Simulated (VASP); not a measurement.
```
CELL_PARAMETERS angstrom
      1.79056    -3.10135     0.00000
      1.79056     3.10135     0.00000
      0.00000     0.00000     5.51287
ATOMIC_POSITIONS crystal
  Ho 0.33333 0.66667 0.25000
  Ho 0.66667 0.33333 0.75000
```

Calculation: PBE GGA with D4 dispersion, VASP's PBE PAW potentials (set 64) (plane waves; VASP 6.6.1). Run with 520 eV cut-off, 13×13×8 Γ-centred mesh, tetrahedra with Blöchl corrections, potentials Ho_3.

The 4f electrons are frozen in the core of the lanthanide potential, so 4f levels and their magnetism are missing.

Q: Tabulate the total density of states (states/eV per cell) against energy (eV; zero at the Fermi level), up to just above the Fermi level.

A: 
```
E (eV) | DOS (states/eV)
    -9.94 |  0.00
    -9.74 |  0.00
    -9.46 |  0.00
    -9.27 |  0.00
    -9.08 |  0.00
    -8.79 |  0.00
    -8.60 |  0.00
    -8.31 |  0.00
    -8.12 |  0.00
    -7.93 |  0.00
    -7.64 |  0.00
    -7.45 |  0.00
    -7.26 |  0.00
    -6.97 |  0.00
    -6.78 |  0.00
    -6.49 |  0.00
    -6.30 |  0.00
    -6.11 |  0.00
    -5.83 |  0.00
    -5.63 |  0.00
    -5.44 |  0.00
    -5.16 | # 0.08
    -4.96 | # 0.12
    -4.68 | # 0.18
    -4.49 | ## 0.22
    -4.29 | ## 0.26
    -4.01 | ## 0.31
    -3.82 | ## 0.36
    -3.63 | ### 0.40
    -3.34 | ### 0.47
    -3.15 | #### 0.53
    -2.86 | ##### 0.65
    -2.67 | ##### 0.76
    -2.48 | ###### 0.92
    -2.19 | ########### 1.61
    -2.00 | ############ 1.67
    -1.81 | ########### 1.61
    -1.52 | ########### 1.63
    -1.33 | ############## 2.02
    -1.04 | ############## 2.06
    -0.85 | ################## 2.53
    -0.66 | ############ 1.70
    -0.38 | ################## 2.61
    -0.18 | ######################## 3.41
     0.01 | ######################### 3.55
     0.29 | ################# 2.39
```
The d bands go on well above this range, but the run held only 13 bands, too few to give the density of states there.

Within 2 eV below the Fermi level the largest weight inside VASP's projection spheres is Ho d, then Ho p.

The compound is Ho in the hcp structure. It was relaxed first.
